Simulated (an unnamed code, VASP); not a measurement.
# TiC in two plane-wave programs, part 2 of 2

Wanted: the spread between two codes on one cell, functional and k mesh. The cell is generated by rule, not measured, and may not be a known phase. Of the first pair: The two relaxations start from unlike cells of this crystal (the structure described is the unnamed code's start), so only their ends are compared.

VASP 6.6.1 and the unnamed code.

So far: Starting point; VASP: relaxation of cell and atoms, PBEsol; the unnamed code: relaxation of cell and atoms, PBEsol; Comparison.

## Step 5: VASP: zone-centre phonons, PBEsol

Level of this step: PBEsol; plane waves and PAW (Ti_sv, C); invented cell (VASP).

Second derivatives magnify differences that forces hide, and they need a tight electronic threshold. This pair takes another cell of the material, with 2 atoms against 4 for the pair before.

INCAR reads:

```
SYSTEM = TiC
PREC = Accurate
ENCUT = 600
EDIFF = 1E-08
NELM = 120
ISMEAR = 1
SIGMA = 0.15
LREAL = .FALSE.
ALGO = Normal
GGA = PS
NBANDS = 14
LASPH = .TRUE.
LORBIT = 11
LWAVE = .FALSE.
LCHARG = .FALSE.
ISIF = 2
IBRION = 8
GGA_COMPAT = .FALSE.
KPAR = 2
```

POSCAR reads:

```
TiC
1.0
    2.6818219351      0.0000000000      0.0000000000
    0.0000000000      2.6818219351      0.0000000000
    0.0000000000      0.0000000000      2.6818219351
Ti C
1 1
Direct
    0.0000000000      0.0000000000      0.0000000000
    0.5000000000      0.5000000000      0.5000000000
```

KPOINTS reads:

```
Automatic mesh
0
Gamma
16 16 16
0 0 0
```

PAW data sets: Ti_sv and C (PBE family, release 64).

Command:

```sh
mpirun -np 2 vasp_std
```

Numbers of over 12 decimals in the logs are rounded to 6 here.

Output:

```text
[banner, memory and clock lines left out]
running    2 mpi-ranks, on    1 nodes
[...]
[... a notice as in an earlier step ...]

 LDA part: xc-table for (Slater+PW92), standard interpolation
 POSCAR, INCAR and KPOINTS ok, starting setup
[...]
entering main loop
       N       E                     dE             d eps       ncg     rms          rms(c)
DAV:   1     0.124212554373E+03    0.12421E+03   -0.89150E+03  4632   0.153E+03
DAV:   2    -0.146260391071E+02   -0.13884E+03   -0.13017E+03  4938   0.370E+02
DAV:   3    -0.225322718826E+02   -0.79062E+01   -0.76308E+01  6278   0.849E+01
DAV:   4    -0.227992172867E+02   -0.26695E+00   -0.26639E+00  5438   0.149E+01
[...]
DAV:  17    -0.174667531708E+02    0.24548E-06   -0.49275E-07  4974   0.104E-02    0.746E-04
DAV:  18    -0.174667531590E+02    0.11829E-07   -0.11870E-08  5404   0.110E-03    0.375E-04
DAV:  19    -0.174667531604E+02   -0.13840E-08   -0.21351E-09  2676   0.614E-04
   1 F= -.17466753E+02 E0= -.17465215E+02  d E =-.461574E-02
[...]
RMM:  18    -0.625101915448E+00    0.51795E-07   -0.14514E-07 19582   0.857E-05    0.448E-06
RMM:  19    -0.625101916270E+00   -0.82153E-09   -0.11685E-07 12392   0.697E-05    0.529E-06
RMM:  20    -0.625101922618E+00   -0.63487E-08   -0.81206E-08 10094   0.577E-05    0.587E-06
 first order change of Fermi-energy  -0.28382E-03
 force on displaced ion       1 direction 1 :  -2.368   0.000  -0.000
 Linear response progress:
  Degree of freedom:   2/  2
       N       E                     dE             d eps       ncg     rms          rms(c)
RMM:   1    -0.115338487962E+00   -0.11534E+00   -0.10598E-02 23797   0.189E+00
RMM:   2    -0.112486635437E+00    0.28519E-02   -0.45003E-03 21309   0.468E-01    0.123E-01
RMM:   3    -0.112995358410E+00   -0.50872E-03   -0.83446E-04 21150   0.182E-01    0.588E-02
RMM:   4    -0.113757309604E+00   -0.76195E-03   -0.34939E-04 20786   0.119E-01    0.158E-02
[...]
RMM:  11    -0.113796565217E+00    0.18503E-06    0.47107E-09 22644   0.290E-04    0.817E-06
RMM:  12    -0.113796517259E+00    0.47958E-07    0.93019E-09 24309   0.133E-04    0.220E-06
RMM:  13    -0.113796525496E+00   -0.82366E-08   -0.26912E-09 23180   0.596E-05    0.107E-06
 first order change of Fermi-energy   0.45184E-03
 force on displaced ion       2 direction 1 :  -2.360  -0.000  -0.000
 Linear response finished
```

OUTCAR, selected parts (step 5):

```text
  Total        0.0268172      0.0268172      0.0268172     -0.0000000     -0.0000000      0.0000000
  in kB        2.2275830      2.2275830      2.2275830     -0.0000000     -0.0000000      0.0000000
  external PRESSURE =       2.2275830 kB  Pullay stress =       0.0000000 kB

 POSITION                                       TOTAL-FORCE (eV/Angst)
 -----------------------------------------------------------------------------------
      0.00000      0.00000      0.00000         0.000000      0.000000      0.000000
      1.34091      1.34091      1.34091         0.000000      0.000000      0.000000
 -----------------------------------------------------------------------------------
    total drift:                               -0.000000      0.000000      0.000000

[... 2 further parts left out ...]
```

## Step 6: unnamed code: zone-centre phonons, PBEsol

The same cell, functional, mesh and smearing now go to the unnamed code, which takes its cutoff from its data sets.

The cell is taken from a series of runs on this material, whose earlier steps may have relaxed, scaled, displaced or heated it; both programs get it as it stands.

input.yaml reads:

```yaml
crystal:
  lattice:
    - [2.6818219351, 0.0, 0.0]
    - [0.0, 2.6818219351, 0.0]
    - [0.0, 0.0, 2.6818219351]
  atoms:
    - { symbol: Ti, position: [0.0, 0.0, 0.0] }
    - { symbol: C, position: [0.5, 0.5, 0.5] }
kpoints:
  mp_grid: { grid: [16, 16, 16] }
hamiltonian:
  xc: pbesol
scf:
  occupations: { method: methfessel_paxton, width: 0.15 }
output:
  eigenvalues: true
phonons:
  method: dfpt
```

Command:

```sh
dft run input.yaml --threads 4 --pin off --max-ram 7168MiB --backend cpu --events-out ev --progress --plain --runs-dir out
```

Output:

```text
[...]
Crystal: 2 atoms, lattice volume = 19.288 Å³
Basis set: ecut = 420 eV, 389 PW (Γ), exchange–correlation on 36×36×36 points (8 copies of the dense FFT grid, shifted against one another)
Bands: 12, of which v1, the nominal top of the filled ones, is band 8 counted from 1 (7 counted from 0)
Symmetry: 48 space group operations
k-points: 405 of 4096 (irreducible under 8 space group operations, time reversal used)
[...]
k mesh reduced under 8 symmetry operations, with k and −k counted as one. Each operation leaves every solved perturbation unchanged. A smaller set is not used because it would not reduce the number of displacements times k-points to solve
  ASR residual: 4.686e-5 → 0.000e0 eV/Å²; symmetrization residual: 8.349e-7 eV/Å²
  ASR residual per site (eV/Å²): 1.14e-5 4.69e-5
  Γ frequencies (cm⁻¹): 0.00 0.00 0.00 251.40 251.40 251.40
  non-analytic LO–TO correction: not included (Born effective charges unavailable; polar crystals: no LO–TO splitting at Γ)
[key lines of the parts left out:]
SCF converged after 7 iterations
Free energy (F): -2720.075061 eV
Fermi energy:    15.901999 eV
```

It took 7 s on 4 threads of Arm Neoverse V1, shared host; peak memory 0.59 GiB.

## Step 7: Comparison

Both answers:

| quantity | unnamed code | VASP | difference |
| --- | --- | --- | --- |
| optical mode 1 to 3 (cm⁻¹) | 251.4 | 258.6 | -2.78 % |

Modes are paired by rising frequency, not by their patterns, so a pair may set unlike modes beside each other; they are those without the splitting of longitudinal modes.

## Step 8: What came out

| Property | Result |
| --- | --- |
| difference in volume (relaxation of cell and atoms, PBEsol) | -0.076 % |
| r.m.s. difference of the optical zone-centre modes, each program's sorted by frequency (zone-centre phonons, PBEsol) | 7.2 cm⁻¹ |
| difference in optical mode 1 to 3 (zone-centre phonons, PBEsol) | -2.8 % |

What this shows: The difference in volume is -0.076 % (relaxation of cell and atoms, PBEsol), within the 1.2 % picked in this series as the mark of a large difference, as far as the stopping tolerances let one tell. Among the rows given in per cent, the largest difference of the zone-centre phonons, PBEsol pair is in optical mode 1 to 3, -2.8 %. Such differences can come from data sets, numerical settings and the points named under the comparisons, not from the functional's error against experiment.

[Lines on the potential files, build, host, timing and source positions are cut from VASP's logs without a mark.]

[Logs are printed without paths, hosts, clocks, repeated set-up lines and the standing remarks that a program may print on its own settings, such as how far it seeks lower states.]

[Hosts, paths, dates, database ids (printed as entryN), source tags and the programs' standing remarks are cut or masked in the printed files.]

[VASP runs that did not converge can be left out without a line of their own.]
